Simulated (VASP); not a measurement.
# Ru2F (P1) in VASP: single point with PBE

Aim: the single point of Ru2F with PBE.

All numbers are computed with VASP 6.6.1; they aren't measurements. Logs are shortened: lines on timing, memory, paths and dates and some standing lists are left out, and cuts for length are marked.

### 1 The cell of the first run

The typed cell holds 6 atoms: a = 3.656 Å, b = 4.469 Å, c = 5.330 Å, α = 89.90°, β = 68.48°, γ = 77.58°.

### 2 Single point, PBE

Input file INCAR:

```
PREC = Accurate
ENCUT = 520
EDIFF = 1E-7
ISMEAR = 0
SIGMA = 0.1
LREAL = F
LASPH = T
NELM = 60
ALGO = Normal
ISIF = 2
LWAVE = F
LCHARG = F
GGA = PE
NBANDS = 44
```

Input file KPOINTS:

```
regular mesh
0
Gamma
  6 4 4
```

Input file POSCAR:

```
Ru2F
1.0
    3.6423927582     -0.3098177756      0.0336340984
    1.3261638876      4.2646683838      0.1611544848
    1.8522827251     -0.7526374806      4.9406986169
Ru F
4 2
Direct
    0.6792936698      0.1622437498      0.7467470053
    0.6792787260      0.1622688935      0.2467656340
    0.3206801498      0.8375735390      0.5870700612
    0.3206247839      0.8375866635      0.0870933073
    0.9998400911      0.5000524901      0.9161776373
    0.0002825796      0.5002746638      0.4161463548
```

Potentials or basis: VASP PAW PBE potentials, release 64 (Ru_pv, F).

The run is started by

```
$ cat potpaw_PBE.64/Ru_pv/POTCAR potpaw_PBE.64/F/POTCAR > POTCAR
$ mpirun -np 1 vasp_std > vasp.out
```

OUTCAR:

```text
PREC = Accurate
   ENCUT = 520
   EDIFF = 1E-7
   ISMEAR = 0
   LREAL = F
   LASPH = T
   NELM = 60
   ISIF = 2
   GGA = PE

 ion  position               nearest neighbor table
   1  0.679  0.162  0.747-   3 2.32   6 2.45   5 2.45   5 2.45   4 2.49   3 2.49   2 2.66   2 2.67
                             3 3.26   4 3.27
   2  0.679  0.162  0.247-   4 2.32   5 2.45   6 2.45   6 2.45   3 2.49   4 2.49   1 2.66   1 2.67
                             4 3.26   3 3.27
   3  0.321  0.838  0.587-   1 2.32   5 2.44   6 2.45   6 2.45   2 2.49   1 2.49   4 2.66   4 2.67
                             1 3.26   2 3.27
   4  0.321  0.838  0.087-   2 2.32   6 2.44   5 2.45   5 2.46   1 2.49   2 2.49   3 2.66   3 2.67
                             2 3.26   1 3.27
   5  1.000  0.500  0.916-   3 2.44   2 2.45   4 2.45   1 2.45   1 2.45   4 2.46
   6  0.000  0.500  0.416-   4 2.44   1 2.45   2 2.45   3 2.45   2 2.45   3 2.45

  LATTYP: Found a triclinic cell.
 ALAT       =     3.6557001124
 B/A-ratio  =     1.4579718382
 C/A-ratio  =     1.2224780304
 COS(alpha) =     0.0018009220
 COS(beta)  =     0.2151239527
 COS(gamma) =     0.3667572298

  Lattice vectors:

 A1 = (  -3.6423927582,   0.3098177756,  -0.0336340984)
 A2 = (  -1.8522827251,   0.7526374806,  -4.9406986169)
 A3 = (  -1.3261638876,  -4.2646683838,  -0.1611544848)

Analysis of symmetry for initial positions (statically):
=====================================================================
 Subroutine PRICEL returns:
 Original cell was already a primitive cell.

 Routine SETGRP: Setting up the symmetry group for a
 triclinic supercell.

 Subroutine GETGRP returns: Found  1 space group operations
 (whereof  1 operations were pure point group operations)
 out of a pool of  2 trial point group operations.

The static configuration has the point symmetry C_1 .

Analysis of symmetry for dynamics (positions and initial velocities):
=====================================================================
 Subroutine PRICEL returns:
 Original cell was already a primitive cell.

 Routine SETGRP: Setting up the symmetry group for a
 triclinic supercell.

 Subroutine GETGRP returns: Found  1 space group operations
 (whereof  1 operations were pure point group operations)
 out of a pool of  2 trial point group operations.

The dynamic configuration has the point symmetry C_1 .

 Subroutine INISYM returns: Found  1 space group operations
 (whereof  1 operations are pure point group operations),
 and found     1 'primitive' translations

----------------------------------------------------------------------------------------

                                     Primitive cell

  volume of cell :      78.8269

  direct lattice vectors                    reciprocal lattice vectors
     3.642392758 -0.309817776  0.033634098     0.268839003 -0.079334292 -0.112873876
     1.326163888  4.264668384  0.161154485     0.019097578  0.227507058  0.027497371
     1.852282725 -0.752637481  4.940698617    -0.002453058 -0.006880696  0.202272019

  length of vectors
     3.655700112  4.469013073  5.329907813     0.302173545  0.229957136  0.202403882

  position of ions in fractional coordinates (direct lattice)
     0.679293670  0.162243750  0.746747005
     0.679278726  0.162268893  0.246765634
     0.320680150  0.837573539  0.587070061
     0.320624784  0.837586663  0.087093307
     0.999840091  0.500052490  0.916177637
     0.000282580  0.500274664  0.416146355

  ion indices of the primitive-cell ions
   primitive index   ion index
                 1           1
                 2           2
                 3           3
                 4           4
                 5           5
                 6           6

----------------------------------------------------------------------------------------

 KPOINTS: regular mesh

Automatic generation of k-mesh.
 Grid dimensions read from file:
 generate k-points for:    6    4    4

 Generating k-lattice:

  Cartesian coordinates                     Fractional coordinates (reciprocal lattice)
     0.044806500 -0.013222382 -0.018812313     0.166666667  0.000000000  0.000000000
     0.004774395  0.056876764  0.006874343    -0.000000000  0.250000000  0.000000000
    -0.000613264 -0.001720174  0.050568005    -0.000000000  0.000000000  0.250000000

  Length of vectors
     0.050362257  0.057489284  0.050600970

  Shift w.r.t. Gamma in fractional coordinates (k-lattice)
     0.000000000  0.000000000  0.000000000

 Subroutine IBZKPT returns following result:
 ===========================================

 Found     52 irreducible k-points:

 Following reciprocal coordinates:
            Coordinates               Weight
  0.000000  0.000000  0.000000      1.000000
  0.166667  0.000000 -0.000000      2.000000
  0.333333  0.000000 -0.000000      2.000000
  0.500000  0.000000 -0.000000      1.000000
 -0.000000  0.250000  0.000000      2.000000
  0.166667  0.250000 -0.000000      2.000000
[... 16 lines left out ...]
  0.333333  0.250000  0.250000      2.000000
  0.500000  0.250000  0.250000      2.000000
 [... further k-points ...]
   k-points           NKPTS =     52   k-points in BZ     NKDIM =     52   number of bands    NBANDS=     44
   number of dos      NEDOS =    301   number of ions     NIONS =      6
   total plane-waves  NPLWV =  40320
   dimension x,y,z NGX =    28 NGY =   36 NGZ =   40
   dimension x,y,z NGXF=    56 NGYF=   72 NGZF=   80
   ions per type =               4   2
   NGX,Y,Z   is equivalent  to a cutoff of  12.73, 13.39, 12.48 a.u.
   NGXF,Y,Z  is equivalent  to a cutoff of  25.47, 26.78, 24.95 a.u.
 SYSTEM =  unknown system
   PREC   = accura    normal or accurate (medium, high low for compatibility)
   ISTART =      0    job   : 0-new  1-cont  2-samecut
   ICHARG =      2    charge: 1-file 2-atom 10-const
   ISPIN  =      1    spin polarized calculation?
   LNONCOLLINEAR =      F non collinear calculations
   LSORBIT =      F    spin-orbit coupling
   LASPH  =      T    aspherical Exc in radial PAW
   ENCUT  =  520.0 eV  38.22 Ry    6.18 a.u.   6.80  8.31  9.91*2*pi/ulx,y,z
   NELM   =     60;   NELMIN=  2; NELMDL= -5     # of ELM steps
   EDIFF  = 0.1E-06   stopping-criterion for ELM
   LREAL  =      F    real-space projection
   EDIFFG = 0.1E-05   stopping-criterion for IOM
   NSW    =      0    number of steps for IOM
   IBRION =     -1    ionic relax: 0-MD 1-quasi-New 2-CG
   NFREE  =      0    steps in history (QN), initial steepest desc. (CG)
   ISIF   =      2    stress and relaxation
   ISYM   =      2    0-nonsym 1-usesym 2-fastsym
   POTIM  = 0.5000    time-step for ionic-motion
   TEBEG  =    0.0;   TEEND  =   0.0 temperature during run
   PSTRESS=    0.0 pullay stress
   NELECT =      70.0000    total number of electrons
   NUPDOWN=      -1.0000    fix difference up-down
   EMIN   =  10.00;   EMAX   =-10.00  energy-range for DOS
   EFERMI =   0.00;   METHOD = LEGACY
   ISMEAR =     0;   SIGMA  =   0.10  broadening in eV -4-tet -1-fermi 0-gaus
   EFERMI_NEDOS =   21; number of points for ismear=-14 and -15
   IALGO  =     38    algorithm
   IMIX   =      4    mixing-type and parameters
     AMIX     =   0.40;   BMIX     =  1.00
     AMIX_MAG =   1.60;   BMIX_MAG =  1.00
  volume/ion in A,a.u.               =      13.14        88.66
  Fermi-wavevector in a.u.,A,eV,Ry     =   1.573558  2.973594 33.689183  2.476085
  Thomas-Fermi vector in A             =   2.674824
   LORBIT       =      0    0 simple, 1 ext, 2 COOP (PROOUT), +10 PAW based schemes
   GGA     = PE    functional components
   LHFCALC =     F    Hartree Fock is set to
   AEXX    =    0.0000 exact exchange contribution
   IVDW    =     0    specifies the selected vdW correction
   LEPSILON=     F    determine dielectric tensor
   LRPA    =     F    only Hartree local field effects (RPA)
 non-spin polarized calculation
 Gauss-broadening in eV      SIGMA  =   0.10
  energy-cutoff  :      520.00
  volume of cell :       78.83
 maximum number of plane-waves:      2142
   NGX = 13   NGY = 17   NGZ = 19

 number of electron      69.9999989 magnetization

 Free energy of the ion-electron system (eV)
  ---------------------------------------------------
  ext. energy  EPLUGINS =         0.00000000
  ---------------------------------------------------
  free energy    TOTEN  =       -41.11149930 eV

  energy without entropy =      -41.09084983  energy(sigma->0) =      -41.10117457

 E-fermi :   9.1239     XC(G=0): -12.6891

 val. band max:        9.1101889453   @ k =  -0.3333   0.2500   0.0000
 cond. band min:       9.1246436998   @ k =  -0.3333   0.2500   0.2500
 fundamental gap:      0.0144547545
 Fermi energy:         9.1238934506

 k-point     1 :       0.0000    0.0000    0.0000
  band No.  band energies     occupation
      1     -34.3204      2.00000
      2     -34.2661      2.00000
      3     -34.2315      2.00000
      4     -34.0569      2.00000
      5     -34.0382      2.00000
      6     -33.6333      2.00000
[... 36 lines left out ...]
     43      15.8433      0.00000
     44      15.9087      0.00000

 k-point     2 :       0.1667    0.0000   -0.0000
  band No.  band energies     occupation
      1     -34.3334      2.00000
      2     -34.2923      2.00000
      3     -34.1743      2.00000
      4     -34.0958      2.00000
      5     -34.0841      2.00000
      6     -33.6064      2.00000
[... 36 lines left out ...]
     43      15.4686      0.00000
     44      16.1169      0.00000

 k-point     3 :       0.3333    0.0000   -0.0000
  band No.  band energies     occupation
      1     -34.3460      2.00000
      2     -34.2921      2.00000
      3     -34.1800      2.00000
      4     -34.1750      2.00000
      5     -34.0943      2.00000
      6     -33.6026      2.00000
[... 976 lines left out ...]
     43      14.6117      0.00000
     44      14.9376      0.00000

 k-point    24 :       0.5000    0.2500    0.2500
  band No.  band energies     occupation
      1     -34.3396      2.00000
      2     -34.2691      2.00000
      3     -34.2040      2.00000
      4     -34.1826      2.00000
      5     -34.0298      2.00000
      6     -33.6962      2.00000
[... 36 lines left out ...]
     43      13.6151      0.00000
     44      15.1074      0.00000

 [... further k-points ...]

------------------------ aborting loop because EDIFF is reached ----------------------------------------

  FORCE on cell =-STRESS in cart. coord.  units (eV):
  Direction    XX          YY          ZZ          XY          YZ          ZX
  --------------------------------------------------------------------------------------
  -------------------------------------------------------------------------------------
  Total       -0.1151286      0.1368397     -0.0833186     -0.1527762      0.0809650     -0.0292730
  in kB       -2.3400202      2.7813042     -1.6934724     -3.1052181      1.6456360     -0.5949813
  external PRESSURE =      -0.4173962 kB  Pullay stress =       0.0000000 kB

 VOLUME and BASIS-vectors are now :
 -----------------------------------------------------------------------------
  energy-cutoff  :      520.00
  volume of cell :       78.83
      direct lattice vectors                 reciprocal lattice vectors
     3.642392758 -0.309817776  0.033634098     0.268839003 -0.079334292 -0.112873876
     1.326163888  4.264668384  0.161154485     0.019097578  0.227507058  0.027497371
     1.852282725 -0.752637481  4.940698617    -0.002453058 -0.006880696  0.202272019

 POSITION                                       TOTAL-FORCE (eV/Angst)
 -----------------------------------------------------------------------------------
      4.07260     -0.08057      3.73845        -0.030799      0.035333      0.010714
      3.14647      0.29585      1.26819        -0.030927      0.033963      0.007751
      3.36622      3.03077      3.04630         0.031241     -0.031068     -0.010103
      2.43994      3.40714      0.57607         0.033003     -0.029577     -0.010068
      6.00198      1.13324      4.64077         0.000820     -0.003583      0.001780
      1.43530      1.82021      2.13668        -0.003338     -0.005067     -0.000075
 -----------------------------------------------------------------------------------
    total drift:                               -0.000333     -0.000307     -0.000380

  FREE ENERGIE OF THE ION-ELECTRON SYSTEM (eV)
  ---------------------------------------------------
  free  energy   TOTEN  =       -41.1114993017 eV

  energy  without entropy=      -41.0908498287  energy(sigma->0) =      -41.10117457
```

Run time: 1.7 min. Hardware: 1 thread of Intel Xeon 6975P-C (Granite Rapids), shared host; peak memory 0.27 GiB.

Results:

| Item | Value |
| --- | --- |
| Free energy | -41.1115 eV |
| Pressure | 0.0 GPa |
| Largest force | 0.048 eV/Å |
| Band gap on the k mesh | zero (bands 35 and 36 overlap by 1.54 eV) |

Forces on the atoms (eV/Å):
```
Ru  -0.031  0.035  0.011
Ru  -0.031  0.034  0.008
Ru   0.031 -0.031 -0.010
Ru   0.033 -0.030 -0.010
F    0.001 -0.004  0.002
F   -0.003 -0.005  0.000
```

Caveat: the k points lie up to 0.36 Å⁻¹ apart, too coarse for converged energies and pressures of a metal.
